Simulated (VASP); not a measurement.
# MgSnO2 in VASP: a series of runs

MgSnO2 is run at these levels: PBE; tasks: single point.

Program: VASP 6.6.1. These are calculated values, not measurements. Logs are shortened: lines on timing, memory, paths and dates and some standing lists are left out, and cuts for length are marked.

### Step 1. The cell of the first run

The structure is trigonal, space group R-3m (No. 166). The conventional cell has a = 3.171 Å, b = 3.171 Å, c = 18.579 Å, α = 90.00°, β = 90.00°, γ = 120.00°. Mg (site symmetry -3m) has 6 O at 2.12 Å within 2.8 Å. Within 2.7 Å of Sn (site symmetry -3m) lie 2 O at 2.03 Å. Within 2.7 Å of O (site symmetry 3m) lie 1 Sn at 2.03 Å and 3 Mg at 2.12 Å.

### Step 2. Single point, PBE

Contents of INCAR:

```
SYSTEM = MgSnO2
  ALGO = Normal
  EDIFF = 1E-6
  ENCUT = 520
  GGA = PE
  ISIF = 2
  ISMEAR = 0
  LASPH = .TRUE.
  LCHARG = .FALSE.
  LREAL = .FALSE.
  LWAVE = .FALSE.
  NBANDS = 22
  NELM = 80
  PREC = Accurate
  SIGMA = 0.1
```

Contents of KPOINTS:

```
k-points
0
G
  6 6 6
  0 0 0
```

Contents of POSCAR:

```
MgSnO2
1.0
    1.5854173525      0.9153411353      6.1929406158
   -1.5854173525      0.9153411353      6.1929406158
    0.0000000000     -1.8306822705      6.1929406158
Mg Sn O
1 1 2
Direct
    0.0000000000      0.0000000000      0.0000000000
    0.5000000000      0.5000000000      0.5000000000
    0.6093020814      0.6093020814      0.6093020814
    0.3906979186      0.3906979186      0.3906979186
```

Potentials or basis: VASP PAW PBE potentials, release 64 (Mg, Sn_d, O).

Launch:

```sh
> cat potpaw_PBE.64/Mg/POTCAR potpaw_PBE.64/Sn_d/POTCAR potpaw_PBE.64/O/POTCAR > POTCAR
> mpirun -np 1 vasp_std > vasp.out
```

OUTCAR:

```text
SYSTEM = MgSnO2
   EDIFF = 1E-6
   ENCUT = 520
   GGA = PE
   ISIF = 2
   ISMEAR = 0
   LASPH = .TRUE.
   LREAL = .FALSE.
   NELM = 80
   PREC = Accurate

 ion  position               nearest neighbor table
   1  0.000  0.000  0.000-   3 2.12   3 2.12   4 2.12   4 2.12   3 2.12   4 2.12   2 3.60   2 3.60
                             2 3.60   2 3.60   2 3.60   2 3.60
   2  0.500  0.500  0.500-   3 2.03   4 2.03   1 3.60   1 3.60   1 3.60   1 3.60   1 3.60   1 3.60

   3  0.609  0.609  0.609-   2 2.03   1 2.12   1 2.12   1 2.12
   4  0.391  0.391  0.391-   2 2.03   1 2.12   1 2.12   1 2.12

  LATTYP: Found a trigonal (rhomboedric) cell.
 ALAT       =     6.4578565365
 COS(alpha) =     0.8794574361

  Lattice vectors:

 A1 = (   1.5854173525,   0.9153411353,   6.1929406158)
 A2 = (  -1.5854173525,   0.9153411353,   6.1929406158)
 A3 = (   0.0000000000,  -1.8306822705,   6.1929406158)

Analysis of symmetry for initial positions (statically):
=====================================================================
 Subroutine PRICEL returns:
 Original cell was already a primitive cell.

 Routine SETGRP: Setting up the symmetry group for a
 trigonal (rhombohedral) supercell.

 Subroutine GETGRP returns: Found 12 space group operations
 (whereof 12 operations were pure point group operations)
 out of a pool of 12 trial point group operations.

The static configuration has the point symmetry D_3d.

Analysis of symmetry for dynamics (positions and initial velocities):
=====================================================================
 Subroutine PRICEL returns:
 Original cell was already a primitive cell.

 Routine SETGRP: Setting up the symmetry group for a
 trigonal (rhombohedral) supercell.

 Subroutine GETGRP returns: Found 12 space group operations
 (whereof 12 operations were pure point group operations)
 out of a pool of 12 trial point group operations.

The dynamic configuration has the point symmetry D_3d.

 Subroutine INISYM returns: Found 12 space group operations
 (whereof 12 operations are pure point group operations),
 and found     1 'primitive' translations

----------------------------------------------------------------------------------------

                                     Primitive cell

  volume of cell :      53.9231

  direct lattice vectors                    reciprocal lattice vectors
     1.585417352  0.915341135  6.192940616     0.315374371  0.182081478  0.053824726
    -1.585417352  0.915341135  6.192940616    -0.315374371  0.182081478  0.053824726
     0.000000000 -1.830682271  6.192940616     0.000000000 -0.364162956  0.053824726

  length of vectors
     6.457856537  6.457856537  6.457856537     0.368119219  0.368119219  0.368119219

  position of ions in fractional coordinates (direct lattice)
     0.000000000  0.000000000  0.000000000
     0.500000000  0.500000000  0.500000000
     0.609302081  0.609302081  0.609302081
     0.390697919  0.390697919  0.390697919

  ion indices of the primitive-cell ions
   primitive index   ion index
                 1           1
                 2           2
                 3           3
                 4           4

----------------------------------------------------------------------------------------

 KPOINTS: k-points

Automatic generation of k-mesh.
 Grid dimensions read from file:
 generate k-points for:    6    6    6

 Generating k-lattice:

  Cartesian coordinates                     Fractional coordinates (reciprocal lattice)
     0.052562395  0.030346913  0.008970788     0.166666667  0.000000000  0.000000000
    -0.052562395  0.030346913  0.008970788     0.000000000  0.166666667  0.000000000
     0.000000000 -0.060693826  0.008970788     0.000000000  0.000000000  0.166666667

  Length of vectors
     0.061353203  0.061353203  0.061353203

  Shift w.r.t. Gamma in fractional coordinates (k-lattice)
     0.000000000  0.000000000  0.000000000

 Subroutine IBZKPT returns following result:
 ===========================================

 Found     32 irreducible k-points:

 Following reciprocal coordinates:
            Coordinates               Weight
  0.000000  0.000000  0.000000      1.000000
  0.166667  0.000000  0.000000      6.000000
  0.333333  0.000000  0.000000      6.000000
  0.500000  0.000000  0.000000      3.000000
  0.166667  0.166667  0.000000      6.000000
  0.333333  0.166667  0.000000     12.000000
[... 16 lines left out ...]
  0.500000  0.500000  0.166667      6.000000
 -0.333333  0.500000  0.166667     12.000000
 [... further k-points ...]
   k-points           NKPTS =     32   k-points in BZ     NKDIM =     32   number of bands    NBANDS=     22
   number of dos      NEDOS =    301   number of ions     NIONS =      4
   total plane-waves  NPLWV = 110592
   dimension x,y,z NGX =    48 NGY =   48 NGZ =   48
   dimension x,y,z NGXF=    96 NGYF=   96 NGZF=   96
   ions per type =               1   1   2
   NGX,Y,Z   is equivalent  to a cutoff of  12.36, 12.36, 12.36 a.u.
   NGXF,Y,Z  is equivalent  to a cutoff of  24.71, 24.71, 24.71 a.u.
 SYSTEM =  MgSnO2
   PREC   = accura    normal or accurate (medium, high low for compatibility)
   ISTART =      0    job   : 0-new  1-cont  2-samecut
   ICHARG =      2    charge: 1-file 2-atom 10-const
   ISPIN  =      1    spin polarized calculation?
   LNONCOLLINEAR =      F non collinear calculations
   LSORBIT =      F    spin-orbit coupling
   LASPH  =      T    aspherical Exc in radial PAW
   ENCUT  =  520.0 eV  38.22 Ry    6.18 a.u.  12.01 12.01 12.01*2*pi/ulx,y,z
   NELM   =     80;   NELMIN=  2; NELMDL= -5     # of ELM steps
   EDIFF  = 0.1E-05   stopping-criterion for ELM
   LREAL  =      F    real-space projection
   EDIFFG = 0.1E-04   stopping-criterion for IOM
   NSW    =      0    number of steps for IOM
   IBRION =     -1    ionic relax: 0-MD 1-quasi-New 2-CG
   NFREE  =      0    steps in history (QN), initial steepest desc. (CG)
   ISIF   =      2    stress and relaxation
   ISYM   =      2    0-nonsym 1-usesym 2-fastsym
   POTIM  = 0.5000    time-step for ionic-motion
   TEBEG  =    0.0;   TEEND  =   0.0 temperature during run
   PSTRESS=    0.0 pullay stress
   NELECT =      28.0000    total number of electrons
   NUPDOWN=      -1.0000    fix difference up-down
   EMIN   =  10.00;   EMAX   =-10.00  energy-range for DOS
   EFERMI =   0.00;   METHOD = LEGACY
   ISMEAR =     0;   SIGMA  =   0.10  broadening in eV -4-tet -1-fermi 0-gaus
   EFERMI_NEDOS =   21; number of points for ismear=-14 and -15
   IALGO  =     38    algorithm
   IMIX   =      4    mixing-type and parameters
     AMIX     =   0.40;   BMIX     =  1.00
     AMIX_MAG =   1.60;   BMIX_MAG =  1.00
  volume/ion in A,a.u.               =      13.48        90.97
  Fermi-wavevector in a.u.,A,eV,Ry     =   1.315839  2.486574 23.557548  1.731431
  Thomas-Fermi vector in A             =   2.445993
   LORBIT       =      0    0 simple, 1 ext, 2 COOP (PROOUT), +10 PAW based schemes
   GGA     = PE    functional components
   LHFCALC =     F    Hartree Fock is set to
   AEXX    =    0.0000 exact exchange contribution
   IVDW    =     0    specifies the selected vdW correction
   LEPSILON=     F    determine dielectric tensor
   LRPA    =     F    only Hartree local field effects (RPA)
 non-spin polarized calculation
 Gauss-broadening in eV      SIGMA  =   0.10
  energy-cutoff  :      520.00
  volume of cell :       53.92
 maximum number of plane-waves:      1463
   NGX = 23   NGY = 23   NGZ = 23

 number of electron      27.9999994 magnetization

 Free energy of the ion-electron system (eV)
  ---------------------------------------------------
  ext. energy  EPLUGINS =         0.00000000
  ---------------------------------------------------
  free energy    TOTEN  =       -22.17460296 eV

  energy without entropy =      -22.17298729  energy(sigma->0) =      -22.17379512

 E-fermi :   5.3661     XC(G=0): -10.6029

 val. band max:        5.2746001676   @ k =  -0.1667   0.5000   0.1667
 cond. band min:       5.4584044727   @ k =  -0.1667   0.5000   0.1667
 fundamental gap:      0.1838043051
 Fermi energy:         5.3660879550

 k-point     1 :       0.0000    0.0000    0.0000
  band No.  band energies     occupation
      1     -16.2199      2.00000
      2     -16.0096      2.00000
      3     -16.0096      2.00000
      4     -15.6652      2.00000
      5     -15.6652      2.00000
      6     -12.3254      2.00000
[... 14 lines left out ...]
     21      18.7628      0.00000
     22      18.7628      0.00000

 k-point     2 :       0.1667    0.0000    0.0000
  band No.  band energies     occupation
      1     -16.1871      2.00000
      2     -16.0180      2.00000
      3     -15.9505      2.00000
      4     -15.6971      2.00000
      5     -15.6724      2.00000
      6     -12.1517      2.00000
[... 14 lines left out ...]
     21      17.9893      0.00000
     22      20.1462      0.00000

 k-point     3 :       0.3333    0.0000    0.0000
  band No.  band energies     occupation
      1     -16.1502      2.00000
      2     -16.0087      2.00000
      3     -15.8301      2.00000
      4     -15.7593      2.00000
      5     -15.6869      2.00000
      6     -11.7981      2.00000
[... 14 lines left out ...]
     21      16.9870      0.00000
     22      18.4732      0.00000

 k-point     4 :       0.5000    0.0000    0.0000
  band No.  band energies     occupation
      1     -16.1510      2.00000
      2     -15.9859      2.00000
      3     -15.7895      2.00000
      4     -15.7688      2.00000
      5     -15.6941      2.00000
      6     -11.6433      2.00000
[... 14 lines left out ...]
     21      16.6388      0.00000
     22      17.1416      0.00000

 k-point     5 :       0.1667    0.1667    0.0000
  band No.  band energies     occupation
      1     -16.1852      2.00000
      2     -16.0179      2.00000
      3     -15.9505      2.00000
      4     -15.6971      2.00000
      5     -15.6724      2.00000
      6     -12.1848      2.00000
[... 417 lines left out ...]
 k-point    22 :      -0.1667    0.3333    0.1667
  band No.  band energies     occupation
      1     -16.1048      2.00000
      2     -15.9852      2.00000
      3     -15.8167      2.00000
      4     -15.7736      2.00000
      5     -15.7103      2.00000
      6     -11.6982      2.00000
[... 14 lines left out ...]
     21      17.8218      0.00000
     22      18.3214      0.00000

 k-point    23 :       0.5000    0.5000    0.1667
  band No.  band energies     occupation
      1     -16.1431      2.00000
      2     -16.0050      2.00000
      3     -15.8301      2.00000
      4     -15.7595      2.00000
      5     -15.6868      2.00000
      6     -12.0383      2.00000
[... 14 lines left out ...]
     21      17.1177      0.00000
     22      18.7652      0.00000

 k-point    24 :      -0.3333    0.5000    0.1667
  band No.  band energies     occupation
      1     -16.1009      2.00000
      2     -15.9839      2.00000
      3     -15.8166      2.00000
      4     -15.7738      2.00000
      5     -15.7103      2.00000
      6     -11.8427      2.00000
[... 14 lines left out ...]
     21      17.4165      0.00000
     22      18.3193      0.00000

 [... further k-points ...]
[... 5 lines left out ...]
  --------------------------------------------------------------------------------------
  -------------------------------------------------------------------------------------
  Total       -0.0817840     -0.0817840      0.1964134      0.0000000      0.0000000      0.0000000
  in kB       -2.4299892     -2.4299892      5.8358893      0.0000000      0.0000000      0.0000000
  external PRESSURE =       0.3253036 kB  Pullay stress =       0.0000000 kB

 VOLUME and BASIS-vectors are now :
 -----------------------------------------------------------------------------
  energy-cutoff  :      520.00
  volume of cell :       53.92
      direct lattice vectors                 reciprocal lattice vectors
     1.585417352  0.915341135  6.192940616     0.315374371  0.182081478  0.053824726
    -1.585417352  0.915341135  6.192940616    -0.315374371  0.182081478  0.053824726
     0.000000000 -1.830682271  6.192940616     0.000000000 -0.364162956  0.053824726

 POSITION                                       TOTAL-FORCE (eV/Angst)
 -----------------------------------------------------------------------------------
      0.00000      0.00000      0.00000        -0.000000      0.000000      0.000000
      0.00000      0.00000      9.28941         0.000000      0.000000      0.000000
      0.00000      0.00000     11.32011         0.000000      0.000000      0.100854
      0.00000      0.00000      7.25871         0.000000     -0.000000     -0.100854
 -----------------------------------------------------------------------------------
    total drift:                                0.000000     -0.000000     -0.000000

  FREE ENERGIE OF THE ION-ELECTRON SYSTEM (eV)
  ---------------------------------------------------
  free  energy   TOTEN  =       -22.1746029597 eV

  energy  without entropy=      -22.1729872866  energy(sigma->0) =      -22.17379512
```

It took 41 s on 1 thread of Intel Xeon 6975P-C (Granite Rapids), shared host; peak memory 0.34 GiB.

What came out:

```
Free energy            : -22.1746 eV
Pressure               : 0.0 GPa
Largest force          : 0.101 eV/Å
Band gap on the k mesh : 0.18 eV, direct
```

Forces in eV/Å, atoms in the order of the input:
```
Mg   0.000  0.000  0.000
Sn   0.000  0.000  0.000
O    0.000  0.000  0.101
O    0.000  0.000 -0.101
```

Caveat: spin-orbit coupling is left out, which moves the levels of the heavy elements. A k mesh can miss the band edges.

### Step 3. Single point, PBE

Contents of INCAR:

```
SYSTEM = MgSnO2
PREC = Accurate ; ENCUT = 520
EDIFF = 1E-6 ; ISMEAR = 0
SIGMA = 0.1 ; LREAL = .FALSE.
LASPH = .TRUE. ; NELM = 100
ALGO = Normal ; ISIF = 2
LWAVE = .FALSE. ; LCHARG = .FALSE.
GGA = PE ; NBANDS = 38
```

Contents of KPOINTS:

```
regular mesh
0
G
  6 6 1
  0 0 0
```

Contents of POSCAR:

```
MgSnO2
1.0
    3.1504536219      0.0131480527      0.4059794272
   -1.5716936790      2.7301350437     -0.4098598713
    1.5139593869     -0.8573131924     12.7843792260
Mg Sn O
2 2 4
Direct
    0.0000392184      0.0000423417      0.9999983512
    0.0000072730      0.0000877453      0.5000041636
    0.5005437604      0.5003568677      0.2500021997
    1.4993045226      1.4992682024      0.7499983124
    0.3893232956      0.6108491117      0.4140138252
    0.3894380722      0.6108750525      0.9140127827
    0.6106558729      0.3892272207      0.0859857464
    0.6106879847      0.3892934582      0.5859846188
```

Potentials or basis: VASP PAW PBE potentials, release 64 (Mg, Sn_d, O).

Launch:

```sh
> cat potpaw_PBE.64/Mg/POTCAR potpaw_PBE.64/Sn_d/POTCAR potpaw_PBE.64/O/POTCAR > POTCAR
> mpirun -np 1 vasp_std > vasp.out
```

It took 35 s on 1 thread of Intel Xeon 6975P-C (Granite Rapids), shared host; peak memory 0.25 GiB.

The run converged. Its results:

```yaml
Free_energy: -44.3361 eV
Pressure: -0.1 GPa
Largest_force: 0.085 eV/Å
Band_gap_on_the_k_mesh: 0.20 eV
```

Forces in eV/Å, atoms in the order of the input:
```
Mg   0.000  0.000  0.000
Mg   0.000  0.000  0.000
Sn   0.000  0.000 -0.001
Sn   0.000  0.000  0.000
O   -0.011  0.005  0.084
O   -0.012  0.004  0.084
O    0.011 -0.004 -0.084
O    0.011 -0.004 -0.084
```

Stress tensor (GPa, compression positive):
```
-0.38  0.01 -0.03
 0.01 -0.38  0.04
-0.03  0.04  0.50
```

Levels at points of the mesh, in eV from the valence-band top:
```tsv
k point	band 26	band 27	band 28	band 29	band 30	band 31
(0.00, 0.00, 0.00)	-1.03	-1.01	-0.11	2.93	4.37	6.88
(0.50, 0.00, 0.00)	-1.40	-1.35	-0.96	0.43	0.93	5.81
(0.00, 0.50, 0.00)	-1.40	-1.35	-0.96	0.43	0.93	5.81
(0.50, 0.50, 0.00)	-1.39	-1.37	-0.94	0.37	0.93	5.92
```

Caveat: the k points lie up to 0.51 Å⁻¹ apart; spin-orbit coupling is left out, which moves the levels of the heavy elements.

### Step 4. Single point, PBE

Contents of INCAR:

```
SYSTEM = MgSnO2
  ALGO = Normal
  EDIFF = 1E-6
  ENCUT = 600
  GGA = PE
  GGA_COMPAT = .FALSE.
  ISIF = 2
  ISMEAR = 0
  LASPH = .TRUE.
  LCHARG = .FALSE.
  LREAL = .FALSE.
  LWAVE = .FALSE.
  NBANDS = 26
  NELM = 120
  PREC = Accurate
  SIGMA = 0.1
```

Contents of KPOINTS:

```
k-points
0
G
  6 6 6
  0 0 0
```

Contents of POSCAR:

```
MgSnO2
1.0
    1.5854173525      0.9153411353      6.1929406158
   -1.5854173525      0.9153411353      6.1929406158
    0.0000000000     -1.8306822705      6.1929406158
Mg Sn O
1 1 2
Direct
    0.0000000000      0.0000000000      0.0000000000
    0.5000000000      0.5000000000      0.5000000000
    0.6093020814      0.6093020814      0.6093020814
    0.3906979186      0.3906979186      0.3906979186
```

Potentials or basis: VASP PAW PBE potentials, release 64 (Mg_sv, Sn_d, O).

Launch:

```sh
> cat potpaw_PBE.64/Mg_sv/POTCAR potpaw_PBE.64/Sn_d/POTCAR potpaw_PBE.64/O/POTCAR > POTCAR
> mpirun -np 1 vasp_std > vasp.out
```

Wall time 3.6 min (1 thread of Intel Xeon Platinum 8259CL at 2.50GHz (Skylake/Cascade Lake), shared host); peak memory 0.4 GiB.

The run converged. Its results:

```yaml
Free_energy: -22.1697 eV
Pressure: 0.2 GPa
Largest_force: 0.050 eV/Å
Band_gap_on_the_k_mesh: 0.18 eV, direct
```

Forces on the atoms (eV/Å):
```
Mg   0.000  0.000  0.000
Sn   0.000  0.000  0.000
O    0.000  0.000  0.050
O    0.000  0.000 -0.050
```

Stress tensor (GPa, compression positive):
```
0.01 0.00 0.00
0.00 0.01 0.00
0.00 0.00 0.64
```

Levels at points of the mesh, in eV from the valence-band top:
| k point | band 14 | band 15 | band 16 | band 17 | band 18 | band 19 | band 20 | band 21 | band 22 | band 23 |
| --- | --- | --- | --- | --- | --- | --- | --- | --- | --- | --- |
| (0.00, 0.00, 0.00) | -2.21 | -1.54 | -1.54 | -1.21 | -1.21 | 4.37 | 6.90 | 10.06 | 10.06 | 10.21 |
| (0.50, 0.00, 0.00) | -3.42 | -3.25 | -2.06 | -1.67 | -1.37 | 0.41 | 5.97 | 7.77 | 8.68 | 9.41 |
| (0.50, 0.50, 0.00) | -3.92 | -3.83 | -2.28 | -1.40 | -0.96 | 0.92 | 5.85 | 7.18 | 8.39 | 8.75 |
| (0.50, 0.50, 0.50) | -1.70 | -1.70 | -1.03 | -1.03 | -0.12 | 2.93 | 7.79 | 9.91 | 9.95 | 9.95 |

Caveat: the cutoff is under 1.25 times the usual one of these potentials, so pressure, stress and relaxed cells hold a basis-set (Pulay) error; spin-orbit coupling is left out, which moves the levels of the heavy elements.

### Step 5. The runs side by side

```csv
potentials or basis,cell,k mesh,cutoff (eV),second run,gap on the mesh (eV),pressure (GPa),largest force (eV/Å)
"VASP PAW PBE potentials, release 64 (Mg, Sn_d, O)","a = 6.458 Å, angles 28.4°, 4 atoms",6 × 6 × 6,520,-,0.18,0.0,0.10
"VASP PAW PBE potentials, release 64 (Mg, Sn_d, O)","a = 3.177, b = 3.177, c = 12.902 Å, angles 104.1, 76.0, 120.2°, 8 atoms",6 × 6 × 1,520,-,0.20,-0.1,0.09
"VASP PAW PBE potentials, release 64 (Mg_sv, Sn_d, O)","a = 6.458 Å, angles 28.4°, 4 atoms",6 × 6 × 6,600,valence_matched,0.18,0.2,0.05
```

Alike in all rows: task single point; level PBE; no spin polarisation; smearing gaussian 0.1 eV.

Caveats: some runs use coarse meshes; spin-orbit coupling is left out, which moves the levels of the heavy elements; the cutoff is under 1.25 times the usual one of these potentials, so pressure, stress and relaxed cells hold a basis-set (Pulay) error (some runs).

Absolute energies hang on the potentials; compare differences alone.
